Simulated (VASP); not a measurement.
# A VASP study of MnS (Browneite) (r2SCAN): structure first, properties next

Aim: relax MnS (Browneite), then compute properties on the relaxed cell. The steps: magnetic order: ferromagnetic, magnetic order: antiferromagnetic, q = (0, 0, 1/2), magnetic order: antiferromagnetic, q = (1/2, 1/2, 0), the orders side by side, full relaxation (r2SCAN), second relaxation, single point with fields (r2SCAN), band structure (r2SCAN), total and projected DOS (r2SCAN), optical spectrum (r2SCAN), independent-particle dielectric function (r2SCAN), bands along the symmetry lines (r2SCAN), changed input and band structure (r2SCAN), changed input. The start is a cell from a database of measured crystal structures.

Main program and level: VASP 6.6.1; r2SCAN, spin-polarised from a ferromagnetic start (one magnetic atom a cell); plane waves and PAW (Mn_pv, S), in the first sound run; inputs show where later runs differ.

## (1) The structure

The structure is cubic, space group F-43m (No. 216). Conventional cell: a = 5.600 Å, b = 5.600 Å, c = 5.600 Å, α = 90.00°, β = 90.00°, γ = 90.00°. Nearest to Mn lie 4 S at 2.42 Å. Nearest to S lie 4 Mn at 2.42 Å. Farther neighbours and most contacts between anions are not listed.

Coordinates:

```xyz
2
Lattice="0.0000 2.8000 2.8000 2.8000 0.0000 2.8000 2.8000 2.8000 0.0000" Properties=species:S:1:pos:R:3 pbc="T T T"
Mn    0.0000    0.0000    0.0000
S     1.4000    1.4000    1.4000
```

## (2) Magnetic order: ferromagnetic

The properties of a magnet depend on its order, so a few collinear patterns are compared first on the cell as listed, beginning with all moments parallel. r2SCAN adds the kinetic-energy density, costs more than a GGA and is run with LASPH.

File INCAR:

```
SYSTEM = MnS
PREC = Accurate
ENCUT = 400
EDIFF = 1E-06
NELM = 100
ISMEAR = 0
SIGMA = 0.05
LREAL = .FALSE.
ALGO = Normal
METAGGA = R2SCAN
LASPH = .TRUE.
NBANDS = 19
ISPIN = 2
MAGMOM = 4 0
LMAXMIX = 4
LORBIT = 11
LWAVE = .FALSE.
LCHARG = .FALSE.
KPAR = 4
ISIF = 2
```

File POSCAR:

```
MnS
1.0
    0.0000000000      2.8000000000      2.8000000000
    2.8000000000      0.0000000000      2.8000000000
    2.8000000000      2.8000000000      0.0000000000
Mn S
1 1
Direct
    0.0000000000      0.0000000000      0.0000000000
    0.2500000000      0.2500000000      0.2500000000
```

File KPOINTS:

```
Automatic mesh
0
Gamma
7 7 7
0 0 0
```

The projector-augmented-wave data sets are Mn_pv and S (PBE family, release 64).

On the command line:

```bash
$ mpirun -np 4 vasp_std
```

The program printed:

```text
[banner, memory and clock lines left out]
running    4 mpi-ranks, on    1 nodes
 distrk:  each k-point on    1 cores,    4 groups
 distr:  one band on    1 cores,    1 groups

 POSCAR found type information on POSCAR MnS
 POSCAR found :  2 types and       2 ions
|                                                                             |
|               ----> ADVICE to this user running VASP <----                  |
|                                                                             |
|     You enforced a specific xc type in the INCAR file but a different       |
|     [... a line on the potential file left out ...]
|     I HOPE YOU KNOW WHAT YOU ARE DOING!                                     |
|                                                                             |

 LDA part: xc-table for (None), standard interpolation
 POSCAR, INCAR and KPOINTS ok, starting setup
 FFT: planning ... GRIDC
 FFT: planning ... GRID_SOFT
 FFT: planning ... GRID
 WAVECAR not read
 entering main loop
       N       E                     dE             d eps       ncg     rms          rms(c)
DAV:   1     0.118853269440E+03    0.11885E+03   -0.92571E+03  1584   0.830E+02
DAV:   2    -0.221363142349E+02   -0.14099E+03   -0.13317E+03  1593   0.258E+02
DAV:   3    -0.292117059441E+02   -0.70754E+01   -0.70175E+01  1768   0.644E+01
DAV:   4    -0.293026522756E+02   -0.90946E-01   -0.90902E-01  1687   0.756E+00
DAV:   5    -0.293044020810E+02   -0.17498E-02   -0.17497E-02  1706   0.110E+00    0.112E+01
DAV:   6    -0.247454623860E+02    0.45589E+01   -0.10793E+01  1592   0.377E+01    0.139E+01
DAV:   7    -0.248783537327E+02   -0.13289E+00   -0.95667E-01  1634   0.947E+00    0.816E+00
DAV:   8    -0.248707295667E+02    0.76242E-02   -0.11174E-01  1701   0.393E+00    0.458E+00
DAV:   9    -0.248768942514E+02   -0.61647E-02   -0.71014E-02  1615   0.249E+00    0.706E-01
DAV:  10    -0.248759351212E+02    0.95913E-03   -0.19028E-02  1628   0.162E+00    0.312E-01
DAV:  11    -0.248764936226E+02   -0.55850E-03   -0.96831E-04  1660   0.283E-01    0.126E-01
DAV:  12    -0.248766729651E+02   -0.17934E-03   -0.16748E-04  1767   0.138E-01    0.962E-02
DAV:  13    -0.248766788072E+02   -0.58422E-05   -0.24502E-05  1685   0.447E-02    0.573E-02
DAV:  14    -0.248767155739E+02   -0.36767E-04   -0.13406E-05  1577   0.236E-02    0.197E-02
DAV:  15    -0.248767144046E+02    0.11693E-05   -0.47884E-06  1667   0.167E-02    0.753E-03
DAV:  16    -0.248767184655E+02   -0.40609E-05   -0.47540E-07  1057   0.470E-03    0.183E-03
DAV:  17    -0.248767177664E+02    0.69913E-06   -0.59382E-08   805   0.185E-03
   1 F= -.24876718E+02 E0= -.24876718E+02  d E =-.240232E-13  mag=     5.0000
```

The job ended after 33 s (4 MPI ranks of Intel Xeon Platinum 8488C (Sapphire Rapids), shared host; peak memory 0.67 GiB; 1.9 min of CPU time).

Lines that name or quote the potential files are left out of all logs, and their timing lines are given in words.

Parts of OUTCAR (step 2):

```text
ion  position               nearest neighbor table
   1  0.000  0.000  0.000-   2 2.42   2 2.42   2 2.42   2 2.42
   2  0.250  0.250  0.250-   1 2.42   1 2.42   1 2.42   1 2.42

  LATTYP: Found a face centered cubic cell.
 ALAT       =     5.6000000000

 Subroutine GETGRP returns: Found 24 space group operations
 (whereof 24 operations were pure point group operations)

The static configuration has the point symmetry T_d .

 Found     20 irreducible k-points:

   k-points           NKPTS =     20   k-points in BZ     NKDIM =     20   number of bands    NBANDS=     19

   dimension x,y,z NGX =    28 NGY =   28 NGZ =   28
   dimension x,y,z NGXF=    56 NGYF=   56 NGZF=   56

   ENCUT  =  400.0 eV  29.40 Ry    5.42 a.u.   6.46  6.46  6.46*2*pi/ulx,y,z

   NELECT =      19.0000    total number of electrons

 k-points in reciprocal lattice and weights: Automatic mesh
   0.00000000  0.00000000  0.00000000       0.003
   0.14285714  0.00000000  0.00000000       0.023
   0.28571429  0.00000000  0.00000000       0.023
   0.42857143  0.00000000  0.00000000       0.023
   0.14285714  0.14285714  0.00000000       0.017
   0.28571429  0.14285714  0.00000000       0.070
   0.42857143  0.14285714  0.00000000       0.070
  -0.42857143  0.14285714  0.00000000       0.070
  -0.28571429  0.14285714  0.00000000       0.070
[...]
-0.42857143  0.42857143  0.14285714       0.070
  -0.28571429  0.42857143  0.14285714       0.070

 average (electrostatic) potential at core
       1 -76.0106       2 -90.0656

 E-fermi :   4.6540

 spin component 1
 k-point     1 :       0.0000    0.0000    0.0000
  band No.  band energies     occupation
    ...
      8       0.6954      1.00000
      9       0.6954      1.00000
     10       4.4176      1.00000
     11       4.4176      1.00000
     12       4.4176      1.00000
     13       5.6595      0.00000
     14      10.5904      0.00000
     15      10.5905      0.00000
     16      10.5905      0.00000
     17      15.4634      0.00000
    ...

 k-point     2 :       0.1429    0.0000    0.0000
  band No.  band energies     occupation
    ...
      8       0.6883      1.00000
      9       0.6883      1.00000
     10       3.4085      1.00000
     11       4.2191      1.00000
     12       4.2191      1.00000
     13       6.5693      0.00000
     14      10.3999      0.00000
     15      10.8821      0.00000
     16      10.8822      0.00000
     17      14.7019      0.00000
    ...

 k-point     3 :       0.2857    0.0000    0.0000
  band No.  band energies     occupation
    ...
      8       0.7093      1.00000
      9       0.7093      1.00000
     10       2.0418      1.00000
     11       3.7879      1.00000
     12       3.7879      1.00000
     13       7.4392      0.00000
     14      10.6550      0.00000
     15      11.1479      0.00000
     16      11.1480      0.00000
     17      14.7835      0.00000
    ...

 k-point     4 :       0.4286    0.0000    0.0000
  band No.  band energies     occupation
    ...
      8       0.7802      1.00000
      9       0.7802      1.00000
     10       1.1332      1.00000
     11       3.4339      1.00000
     12       3.4339      1.00000
     13       7.6241      0.00000
     14      11.0030      0.00000
     15      11.0031      0.00000
     16      11.4783      0.00000
     17      15.6799      0.00000
    ...

 k-point     5 :       0.1429    0.1429    0.0000
  band No.  band energies     occupation
    ...
      8       0.6308      1.00000
      9       0.7333      1.00000
     10       3.5648      1.00000
     11       3.9021      1.00000
     12       3.9021      1.00000
     13       6.9006      0.00000
     14       9.8621      0.00000
     15      11.2743      0.00000
     16      11.2743      0.00000
     17      13.3924      0.00000
    ...

 k-point     6 :       0.2857    0.1429    0.0000
  band No.  band energies     occupation
    ...
      8       0.6070      1.00000
      9       0.7701      1.00000
     10       2.4632      1.00000
     11       3.4244      1.00000
     12       3.5689      1.00000
     13       7.8019      0.00000
     14       9.7607      0.00000
     15      11.2387      0.00000
     16      11.7980      0.00000
     17      13.4927      0.00000
    ...

  Total        0.3996222      0.3996222      0.3996222      0.0000000      0.0000000      0.0000000
  in kB       14.5833106     14.5833106     14.5833106      0.0000000      0.0000000      0.0000000
  external PRESSURE =      14.5833106 kB  Pullay stress =       0.0000000 kB

  energy-cutoff  :      400.00
  volume of cell :       43.90
      direct lattice vectors                 reciprocal lattice vectors
     0.000000000  2.800000000  2.800000000    -0.178571429  0.178571429  0.178571429
     2.800000000  0.000000000  2.800000000     0.178571429 -0.178571429  0.178571429
     2.800000000  2.800000000  0.000000000     0.178571429  0.178571429 -0.178571429

 POSITION                                       TOTAL-FORCE (eV/Angst)
 -----------------------------------------------------------------------------------
      0.00000      0.00000      0.00000         0.000000      0.000000      0.000000
      1.40000      1.40000      1.40000        -0.000000     -0.000000     -0.000000
 -----------------------------------------------------------------------------------
    total drift:                                0.000001      0.000001      0.000001

  FREE ENERGIE OF THE ION-ELECTRON SYSTEM (eV)
  ---------------------------------------------------
  free  energy   TOTEN  =       -24.8767177664 eV

  energy  without entropy=      -24.8767177664  energy(sigma->0) =      -24.87671777

 total charge
# of ion       s       p       d       tot
------------------------------------------
    1        0.272   6.213   4.878  11.363
    2        1.302   2.497   0.000   3.799
--------------------------------------------------
tot          1.574   8.710   4.878  15.161

 magnetization (x)
# of ion       s       p       d       tot
------------------------------------------
    1        0.048   0.064   4.352   4.464
    2        0.013   0.064   0.000   0.076
--------------------------------------------------
tot          0.061   0.128   4.352   4.541

[... 6 further parts left out ...]
```

The gap is read on the k-mesh alone, so it is an upper bound where the band edges lie off the mesh. The valence top and the conduction bottom belong to opposite spins. The PAW data sets were made with PBE, which is usual practice but a small mismatch for other functionals.

Numbers from this step:

* SCF cycles: 17
* electrons: 19
* bands: 19
* irreducible k-points: 20
* symmetry operations: 24
* free energy (TOTEN): -24.88 eV
* Fermi energy: 4.654 eV
* pressure: 1.458 GPa
* moment of the cell, from the last line of the log: 5 μB
* metallic: no
* valence top at k: 0, 0, 0
* conduction bottom at k: 0.4286, 0.4286, 0
* least direct gap at k: 0, 0, 0
* gap on the k-mesh: 0.6181 eV
* least direct gap on the k-mesh: 1.242 eV

Spin moment in the PAW sphere by atom:

```tsv
atom	spin moment in the PAW sphere (μB)
Mn1	4.46
S2	0.08
```

The run ends ferromagnetic with a largest moment of 4.46 μB, and the mesh shows a gap of 0.62 eV.

## (3) Magnetic order: antiferromagnetic, q = (0, 0, 1/2)

This step: r2SCAN, spin-polarised from an antiferromagnetic start; plane waves and PAW (Mn_pv, S) (VASP 6.6.1).

System of this step: MnS (Browneite). It takes space group F-43m (No. 216, cubic). The conventional cell has a = 5.600 Å, b = 5.600 Å, c = 5.600 Å, α = 90.00°, β = 90.00°, γ = 90.00°. Nearest to Mn lie 4 S at 2.42 Å. Nearest to S lie 4 Mn at 2.42 Å. Farther neighbours and most contacts between anions are not listed.

Next, a pattern with opposite moments, which needs a doubled cell; q is given in the reciprocal vectors of the primitive cell.

Edit INCAR of step 2 so:

```diff
@@ -11,5 +11,5 @@
 LASPH = .TRUE.
-NBANDS = 19
+NBANDS = 27
 ISPIN = 2
-MAGMOM = 4 0
+MAGMOM = 4 -4 0 0
 LMAXMIX = 4
```

File POSCAR:

```
MnS
1.0
    0.0000000000      2.8000000000      2.8000000000
    2.8000000000      0.0000000000      2.8000000000
    5.6000000000      5.6000000000      0.0000000000
Mn S
2 2
Direct
    0.0000000000      0.0000000000      0.0000000000
    0.0000000000      0.0000000000      0.5000000000
    0.2500000000      0.2500000000      0.1250000000
    0.2500000000      0.2500000000      0.6250000000
```

KPOINTS is that of step 2.

On the command line:

```bash
$ mpirun -np 4 vasp_std
```

The program printed:

```text
[banner, memory and clock lines left out]
running    4 mpi-ranks, on    1 nodes
 distrk:  each k-point on    1 cores,    4 groups
 distr:  one band on    1 cores,    1 groups

 POSCAR found type information on POSCAR MnS
 POSCAR found :  2 types and       4 ions
 [... a notice as in an earlier step ...]

 LDA part: xc-table for (None), standard interpolation
 POSCAR, INCAR and KPOINTS ok, starting setup
 FFT: planning ... GRIDC
 FFT: planning ... GRID_SOFT
 FFT: planning ... GRID
 WAVECAR not read
 entering main loop
       N       E                     dE             d eps       ncg     rms          rms(c)
DAV:   1     0.296173107480E+03    0.29617E+03   -0.19022E+04  5464   0.122E+03
DAV:   2    -0.330247226165E+02   -0.32920E+03   -0.31853E+03  4818   0.364E+02
DAV:   3    -0.584231581511E+02   -0.25398E+02   -0.25076E+02  5759   0.105E+02
DAV:   4    -0.590884630651E+02   -0.66530E+00   -0.66368E+00  5617   0.173E+01
DAV:   5    -0.591008910847E+02   -0.12428E-01   -0.12426E-01  5704   0.271E+00    0.153E+01
DAV:   6    -0.498166391576E+02    0.92843E+01   -0.31905E+01  5488   0.561E+01    0.195E+01
DAV:   7    -0.500816481823E+02   -0.26501E+00   -0.25646E+00  5210   0.152E+01    0.113E+01
DAV:   8    -0.500304904421E+02    0.51158E-01   -0.35953E-01  5846   0.753E+00    0.674E+00
DAV:   9    -0.500447200903E+02   -0.14230E-01   -0.23414E-01  5369   0.424E+00    0.115E+00
DAV:  10    -0.500424928870E+02    0.22272E-02   -0.52671E-02  5399   0.275E+00    0.348E-01
DAV:  11    -0.500441891157E+02   -0.16962E-02   -0.42406E-03  5254   0.444E-01    0.164E-01
DAV:  12    -0.500446659785E+02   -0.47686E-03   -0.74508E-04  5091   0.237E-01    0.103E-01
DAV:  13    -0.500448172142E+02   -0.15124E-03   -0.16963E-04  5085   0.896E-02    0.823E-02
DAV:  14    -0.500448448606E+02   -0.27646E-04   -0.85249E-06  5222   0.260E-02    0.473E-02
DAV:  15    -0.500448747978E+02   -0.29937E-04   -0.16102E-05  4947   0.321E-02    0.111E-02
DAV:  16    -0.500448803451E+02   -0.55473E-05   -0.22080E-06  4629   0.120E-02    0.329E-03
DAV:  17    -0.500448754195E+02    0.49256E-05   -0.15803E-07  2724   0.411E-03    0.140E-03
DAV:  18    -0.500448742313E+02    0.11882E-05   -0.58997E-08  2574   0.178E-03    0.510E-04
DAV:  19    -0.500448742623E+02   -0.31031E-07   -0.94695E-09  2508   0.785E-04
   1 F= -.50044874E+02 E0= -.50044874E+02  d E =-.150200E-11  mag=     0.0000
```

Run time: 3.4 min. Hardware: 4 MPI ranks; peak memory 1.2 GiB.

From OUTCAR (step 3):

```text
  LATTYP: Found a trigonal (rhomboedric) cell.
 ALAT       =     6.8585712798
 COS(alpha) =     0.8333333333

 Subroutine GETGRP returns: Found  6 space group operations
 (whereof  6 operations were pure point group operations)

The static configuration has the point symmetry C_3v.

 Found     44 irreducible k-points:

   k-points           NKPTS =     44   k-points in BZ     NKDIM =     44   number of bands    NBANDS=     27

   dimension x,y,z NGX =    28 NGY =   28 NGZ =   54
   dimension x,y,z NGXF=    56 NGYF=   56 NGZF=  108

   ENCUT  =  400.0 eV  29.40 Ry    5.42 a.u.   6.46  6.46 12.91*2*pi/ulx,y,z

   NELECT =      38.0000    total number of electrons

 E-fermi :   3.9987

 spin component 1
 k-point     1 :       0.0000    0.0000    0.0000
  band No.  band energies     occupation
    ...
     15       1.3656      1.00000
     16       1.3657      1.00000
     17       2.9234      1.00000
     18       3.7756      1.00000
     19       3.7757      1.00000
     20       6.1288      0.00000
     21       6.2358      0.00000
     22       6.2374      0.00000
     23       7.3125      0.00000
     24       7.8028      0.00000
    ...

 k-point     2 :       0.1429    0.0000    0.0000
  band No.  band energies     occupation
    ...
     15       1.2005      1.00000
     16       1.3444      1.00000
     17       2.7083      1.00000
     18       3.2016      1.00000
     19       3.5579      1.00000
     20       6.1182      0.00000
     21       6.2223      0.00000
     22       6.8445      0.00000
     23       7.0963      0.00000
     24       7.6385      0.00000
    ...

 k-point     3 :       0.2857    0.0000    0.0000
  band No.  band energies     occupation
    ...
     15       1.0118      1.00000
     16       1.2787      1.00000
     17       2.0086      1.00000
     18       2.7426      1.00000
     19       3.1086      1.00000
     20       5.8373      0.00000
     21       6.2487      0.00000
     22       6.5323      0.00000
     23       7.0940      0.00000
     24       7.3972      0.00000
    ...

 k-point     4 :       0.4286    0.0000    0.0000
  band No.  band energies     occupation
    ...
     15       1.0560      1.00000
     16       1.1882      1.00000
     17       1.5814      1.00000
     18       2.5458      1.00000
     19       2.7690      1.00000
     20       5.5948      0.00000
     21       6.2236      0.00000
     22       6.3919      0.00000
     23       6.6119      0.00000
     24       7.0352      0.00000
    ...

  Total       -0.7237247     -0.7237247     -0.7237247     -0.5708790      0.5708790      0.5708790
  in kB      -13.2053495    -13.2053495    -13.2053495    -10.4164704     10.4164704     10.4164704
  external PRESSURE =     -13.2053495 kB  Pullay stress =       0.0000000 kB

  energy-cutoff  :      400.00
  volume of cell :       87.81
      direct lattice vectors                 reciprocal lattice vectors
     0.000000000  2.800000000  2.800000000    -0.178571429  0.178571429  0.178571429
     2.800000000  0.000000000  2.800000000     0.178571429 -0.178571429  0.178571429
     5.600000000  5.600000000  0.000000000     0.089285714  0.089285714 -0.089285714

 POSITION                                       TOTAL-FORCE (eV/Angst)
 -----------------------------------------------------------------------------------
      0.00000      0.00000      0.00000        -0.129612     -0.129612      0.129612
      2.80000      2.80000      0.00000        -0.129612     -0.129612      0.129612
      1.40000      1.40000      1.40000         0.129612      0.129612     -0.129612
      4.20000      4.20000      1.40000         0.129612      0.129612     -0.129612
 -----------------------------------------------------------------------------------
    total drift:                                0.017590      0.017590     -0.018790

  FREE ENERGIE OF THE ION-ELECTRON SYSTEM (eV)
  ---------------------------------------------------
  free  energy   TOTEN  =       -50.0448742623 eV

  energy  without entropy=      -50.0448742623  energy(sigma->0) =      -50.04487426

 total charge
# of ion       s       p       d       tot
------------------------------------------
    1        0.268   6.205   4.898  11.371
    2        0.268   6.205   4.898  11.371
    3        1.301   2.483   0.000   3.784
    4        1.301   2.483   0.000   3.784
--------------------------------------------------
tot          3.139  17.376   9.795  30.311

 magnetization (x)
# of ion       s       p       d       tot
------------------------------------------
    1        0.033   0.050   4.266   4.349
    2       -0.033  -0.050  -4.266  -4.349
    3        0.006   0.028   0.000   0.034
    4       -0.006  -0.028   0.000  -0.034
--------------------------------------------------
tot          0.000   0.000   0.000   0.000

[... 6 further parts left out ...]
```

This step gave:

| Quantity | Value |
| --- | --- |
| SCF cycles | 19 |
| electrons | 38 |
| bands | 27 |
| irreducible k-points | 44 |
| symmetry operations | 6 |
| free energy (TOTEN) | -50.0449 eV |
| Fermi energy | 3.999 eV |
| pressure | -1.321 GPa |
| conduction bottom at k | -0.2857, 0.4286, 0.1429 |
| gap on the k-mesh | 1.738 eV |
| least direct gap on the k-mesh | 2.353 eV |

Spin moment in the PAW sphere by atom:

```tsv
atom	spin moment in the PAW sphere (μB)
Mn1	4.35
Mn2	-4.35
S3	0.03
S4	-0.03
```

Force by atom:

```tsv
atom	x (eV/Å)	y (eV/Å)	z (eV/Å)	size
Mn1	-0.130	-0.130	0.130	0.224
Mn2	-0.130	-0.130	0.130	0.224
S3	0.130	0.130	-0.130	0.224
S4	0.130	0.130	-0.130	0.224
```

The energy lies -72.9 meV an atom from the first pattern. The run ends antiferromagnetic with a largest moment of 4.35 μB, and the mesh shows a gap of 1.74 eV.

(Part 1 of 6 ends here.)

[Lines on the potential files, build, host, timing and source positions are cut from VASP's logs without a mark.]

[Logs are printed without paths, hosts, clocks, repeated set-up lines and the standing remarks that a program may print on its own settings, such as how far it seeks lower states.]

[Hosts, paths, dates, database ids (printed as entryN), source tags and the programs' standing remarks are cut or masked in the printed files.]

[A measured line is paired with the nearest computed mode of its activity, which favours agreement.]

[In band tables of VASP the shares of atoms and orbitals are scaled to a sum of 1 inside the atoms' spheres.]
